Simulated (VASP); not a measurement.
# Co4Ru (I4/m) in VASP: relaxation of cell and atoms with PBE

Aim: the relaxation of cell and atoms of Co4Ru with PBE.

Everything below comes from runs of VASP 6.6.1. Logs are shortened: lines on timing, memory, paths and dates and some standing lists are left out, and cuts for length are marked.

**1. The structure**

Symmetry: I4/m, No. 87, tetragonal system. Conventional cell: a = 5.589 Å, b = 5.589 Å, c = 3.535 Å, α = 90.00°, β = 90.00°, γ = 90.00°. Co (site symmetry m) has 9 Co at 2.50 Å and 3 Ru at 2.50 Å as nearest neighbours. Ru (site symmetry 4/m) is surrounded by 12 Co at 2.50 Å.

The cell was built by a generator and needn't be a form met in nature.

**2. Relaxation of cell and atoms, PBE, collinear spin, typed start**

The input, INCAR:

```
PREC = Accurate
ENCUT = 600
EDIFF = 1E-7
ISMEAR = 0
SIGMA = 0.1
LREAL = False
LASPH = True
NELM = 150
ALGO = Normal
ISIF = 3
LWAVE = False
LCHARG = False
ISPIN = 2
MAGMOM = 3 3 3 3 0
LORBIT = 11
LMAXMIX = 4
GGA = PE
IBRION = 2
NSW = 90
EDIFFG = -0.04
```

The input, KPOINTS:

```
regular mesh
0
Gamma
  6 6 6
```

The input, POSCAR:

```
Co4Ru
1.0
   -2.7947187400      2.7947187400      1.7675353300
    2.7947187400     -2.7947187400      1.7675353300
    2.7947187400      2.7947187400     -1.7675353300
Co Ru
4 1
Direct
    0.4000000000      0.2000000000      0.6000000000
    0.8000000000      0.4000000000      0.2000000000
    0.2000000000      0.6000000000      0.8000000000
    0.6000000000      0.8000000000      0.4000000000
    0.0000000000      0.0000000000      0.0000000000
```

Potentials or basis: VASP PAW PBE potentials, release 64 (Co, Ru_pv).

Command:

```sh
cat potpaw_PBE.64/Co/POTCAR potpaw_PBE.64/Ru_pv/POTCAR > POTCAR
mpirun -np 1 vasp_std > vasp.out
```

OUTCAR:

```text
PREC = Accurate
   ENCUT = 600
   EDIFF = 1E-7
   ISMEAR = 0
   LREAL = False
   LASPH = True
   NELM = 150
   ISIF = 3
   ISPIN = 2
   LORBIT = 11
   GGA = PE
   IBRION = 2
   NSW = 90
   EDIFFG = -0.04

 ion  position               nearest neighbor table
   1  0.400  0.200  0.600-   3 2.50   5 2.50   2 2.50   4 2.50   4 2.50   4 2.50   5 2.50   5 2.50
                             2 2.50   3 2.50   2 2.50   3 2.50
   2  0.800  0.400  0.200-   4 2.50   3 2.50   5 2.50   1 2.50   1 2.50   5 2.50   4 2.50   3 2.50
                             1 2.50   5 2.50   4 2.50   3 2.50
   3  0.200  0.600  0.800-   1 2.50   2 2.50   5 2.50   4 2.50   5 2.50   4 2.50   1 2.50   2 2.50
                             5 2.50   4 2.50   1 2.50   2 2.50
   4  0.600  0.800  0.400-   2 2.50   5 2.50   3 2.50   1 2.50   1 2.50   1 2.50   3 2.50   5 2.50
                             5 2.50   2 2.50   3 2.50   2 2.50
   5  0.000  0.000  0.000-   1 2.50   4 2.50   3 2.50   2 2.50   2 2.50   4 2.50   4 2.50   1 2.50
                             3 2.50   1 2.50   3 2.50   2 2.50

  LATTYP: Found a body centered tetragonal cell.
 ALAT       =     5.5894374800
 C/A-ratio  =     0.6324555329

  Lattice vectors:

 A1 = (  -2.7947187400,   2.7947187400,   1.7675353300)
 A2 = (   2.7947187400,  -2.7947187400,   1.7675353300)
 A3 = (   2.7947187400,   2.7947187400,  -1.7675353300)

Analysis of symmetry for initial positions (statically):
=====================================================================
 Subroutine PRICEL returns:
 Original cell was already a primitive cell.

 Routine SETGRP: Setting up the symmetry group for a
 body centered tetragonal supercell.

 Subroutine GETGRP returns: Found  8 space group operations
 (whereof  8 operations were pure point group operations)
 out of a pool of 16 trial point group operations.

The static configuration has the point symmetry C_4h.

Analysis of symmetry for dynamics (positions and initial velocities):
=====================================================================
 Subroutine PRICEL returns:
 Original cell was already a primitive cell.

 Routine SETGRP: Setting up the symmetry group for a
 body centered tetragonal supercell.

 Subroutine GETGRP returns: Found  8 space group operations
 (whereof  8 operations were pure point group operations)
 out of a pool of 16 trial point group operations.

The dynamic configuration has the point symmetry C_4h.

Analysis of structural, dynamic, and magnetic symmetry:
=====================================================================
 Subroutine PRICEL returns:
 Original cell was already a primitive cell.

 Routine SETGRP: Setting up the symmetry group for a
 body centered tetragonal supercell.

 Subroutine GETGRP returns: Found  8 space group operations
[... 134 lines left out ...]
   GGA     = PE    functional components
   LHFCALC =     F    Hartree Fock is set to
   AEXX    =    0.0000 exact exchange contribution
   IVDW    =     0    specifies the selected vdW correction
   LEPSILON=     F    determine dielectric tensor
   LRPA    =     F    only Hartree local field effects (RPA)
 conjugate gradient relaxation of ions
 spin polarized calculation
 Gauss-broadening in eV      SIGMA  =   0.10
  energy-cutoff  :      600.00
  volume of cell :       55.22
 maximum number of plane-waves:      1854
 NGX is ok and might be reduce to    36
   NGX = 17   NGY = 17   NGZ = 17

--------------------------------------- Ionic step        1  -------------------------------------------

 number of electron      50.0000000 magnetization      12.0000000

 number of electron      49.9999999 magnetization       4.2000650

 Free energy of the ion-electron system (eV)
  ---------------------------------------------------
  ext. energy  EPLUGINS =         0.00000000
  ---------------------------------------------------
  free energy    TOTEN  =       -36.71411611 eV

  energy without entropy =      -36.67437081  energy(sigma->0) =      -36.69424346

------------------------ aborting loop because EDIFF is reached ----------------------------------------

  FORCE on cell =-STRESS in cart. coord.  units (eV):
  Direction    XX          YY          ZZ          XY          YZ          ZX
  --------------------------------------------------------------------------------------
  -------------------------------------------------------------------------------------
  Total        1.6966431      1.6966431      1.4756779      0.0000002      0.0000000      0.0000000
  in kB       49.2262530     49.2262530     42.8151865      0.0000045      0.0000000      0.0000000
  external PRESSURE =      47.0892308 kB  Pullay stress =       0.0000000 kB
[... 143 lines left out ...]
--------------------------------------- Ionic step        5  -------------------------------------------

 number of electron      49.9999999 magnetization       5.0722647

 Free energy of the ion-electron system (eV)
  ---------------------------------------------------
  ext. energy  EPLUGINS =         0.00000000
  ---------------------------------------------------
  free energy    TOTEN  =       -36.74416793 eV

  energy without entropy =      -36.70264988  energy(sigma->0) =      -36.72340890

 E-fermi :  10.9543     XC(G=0): -13.6145

 val. band max:       10.9533142897   @ k =   0.0000   0.0000   0.0000
 cond. band min:      10.9543240579   @ k =  -0.1667  -0.3333   0.1667
 fundamental gap:      0.0010097682
 Fermi energy:        10.9543234546

 spin component 1

 k-point     1 :       0.0000    0.0000    0.0000
  band No.  band energies     occupation
      1     -32.0798      1.00000
      2     -32.0798      1.00000
      3     -32.0342      1.00000
      4       2.2072      1.00000
      5       6.3539      1.00000
      6       6.3694      1.00000
[... 925 lines left out ...]
     35      20.8358      0.00000
     36      21.2699      0.00000

 [... further k-points ...]

 spin component 2

 k-point     1 :       0.0000    0.0000    0.0000
  band No.  band energies     occupation
      1     -31.9165      1.00000
      2     -31.9165      1.00000
      3     -31.8665      1.00000
      4       2.2369      1.00000
      5       6.7846      1.00000
      6       6.8192      1.00000
[... 959 lines left out ...]
  FREE ENERGIE OF THE ION-ELECTRON SYSTEM (eV)
  ---------------------------------------------------
  free  energy   TOTEN  =       -36.7441679273 eV

  energy  without entropy=      -36.7026498826  energy(sigma->0) =      -36.72340890

 reached required accuracy - stopping structural energy minimisation

 total charge

# of ion       s       p       d       tot
------------------------------------------
    1        0.492   0.527   7.278   8.296
    2        0.492   0.527   7.278   8.296
    3        0.492   0.527   7.278   8.296
    4        0.492   0.527   7.278   8.296
    5        0.414   6.306   5.962  12.682
--------------------------------------------------
tot          2.380   8.416  35.072  45.867

 magnetization (x)

# of ion       s       p       d       tot
------------------------------------------
    1       -0.004  -0.024   1.268   1.241
    2       -0.004  -0.024   1.268   1.241
    3       -0.004  -0.024   1.268   1.241
    4       -0.004  -0.024   1.268   1.241
    5       -0.016  -0.022   0.201   0.163
--------------------------------------------------
tot         -0.031  -0.116   5.274   5.127
```

OSZICAR:

```text
N       E                     dE             d eps       ncg     rms          rms(c)
DAV:   1     0.486047711957E+03    0.48605E+03   -0.25585E+04  5200   0.206E+03
DAV:   2    -0.395374562933E+01   -0.49000E+03   -0.46396E+03  5192   0.444E+02
[... 59 lines left out ...]
DAV:   3    -0.367443724584E+02    0.13508E-02   -0.56983E-03  6612   0.103E+00    0.168E-01
DAV:   4    -0.367441972938E+02    0.17516E-03   -0.63085E-04  6608   0.328E-01    0.659E-02
DAV:   5    -0.367441756573E+02    0.21637E-04   -0.53301E-05  5816   0.559E-02    0.387E-02
DAV:   6    -0.367441683261E+02    0.73312E-05   -0.17762E-05  7260   0.306E-02    0.115E-02
DAV:   7    -0.367441680206E+02    0.30550E-06   -0.23414E-06  6120   0.119E-02    0.571E-03
DAV:   8    -0.367441679273E+02    0.93305E-07   -0.27409E-07  4808   0.432E-03
   5 F= -.36744168E+02 E0= -.36723409E+02  d E =-.499019E-02  mag=     5.0729
```

Wall time 12 min (1 thread of Intel Xeon Platinum 8259CL at 2.50GHz (Skylake/Cascade Lake), shared host); peak memory 0.33 GiB.

Results:

- Free energy: -36.7442 eV
- Relaxed volume: 11.32 Å³/atom
- Relaxed cell: a = 4.368 Å, b = 4.368 Å, c = 4.368 Å, α = 99.55°, β = 99.55°, γ = 131.93°
- Space group after relaxing (to 0.05 Å): I4/m (No. 87)
- Energy gained by relaxing: 6.0 meV/atom
- Ionic steps: 5
- Pressure after relaxing: 0.0 GPa
- Band gap on the k mesh: none (metal or under the smearing width)
- Net moment: 5.07 μB per cell
- Site moments: Co +1.24; Ru +0.16 μB
- Valence electrons inside the program's atomic spheres: Co 8.30; Ru 12.68

Forces on the atoms (eV/Å):
```
Co   0.001 -0.002  0.000
Co  -0.002 -0.001  0.000
Co   0.002  0.001  0.000
Co  -0.001  0.002  0.000
Ru   0.000  0.000  0.000
```

The path:
| step | energy change (eV) | largest force (eV/Å) | pressure (GPa) | volume (Å³) |
| --- | --- | --- | --- | --- |
| 1 | 0.0000 | 0.2367 | 4.71 | 55.22 |
| 2 | -0.0131 | 0.1111 | -3.72 | 57.86 |
| 3 | -0.0251 | 0.1652 | -0.41 | 56.75 |
| 4 | -0.0291 | 0.0735 | -0.20 | 56.68 |
| 5 | -0.0301 | 0.0028 | 0.02 | 56.62 |

Final structure:
```cif
data_structure
_symmetry_space_group_name_H-M 'P 1'
_symmetry_Int_Tables_number 1
_cell_length_a 4.3679
_cell_length_b 4.3679
_cell_length_c 4.3679
_cell_angle_alpha 99.547
_cell_angle_beta 99.547
_cell_angle_gamma 131.935
_cell_volume 56.62
loop_
_atom_site_label
_atom_site_type_symbol
_atom_site_fract_x
_atom_site_fract_y
_atom_site_fract_z
_atom_site_occupancy
Co1 Co 0.40017 0.19629 0.59646 1
Co2 Co 0.80371 0.40017 0.20388 1
Co3 Co 0.19629 0.59983 0.79612 1
Co4 Co 0.59983 0.80371 0.40354 1
Ru1 Ru 0.00000 0.00000 0.00000 1
```
